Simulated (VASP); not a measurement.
Level of theory: r2SCAN meta-GGA, VASP's PBE PAW potentials (set 64) (plane waves; VASP 6.6.1). For the first row: Settings: 400 eV cut-off, 8×8×8 Γ-centred mesh, tetrahedra with Blöchl corrections, potentials Fe Ge_d.

| system | energy (eV/atom) |
|---|---|
| Fe3Ge (space group P6_3/mmc) | -14.2897 |
| Fe (bcc) | -14.3578 |
| Ge (diamond) | -13.8670 |

The references are the elements' solids at the same level; no temperature or zero-point terms are added. The run has a spin-polarised start.

What is the formation energy per atom of Fe₃Ge?

The references average (6×(-14.3578) + 2×(-13.8670))/8 = -14.2351 eV, so the formation energy is -14.2897 − (-14.2351) = -0.055 eV/atom.
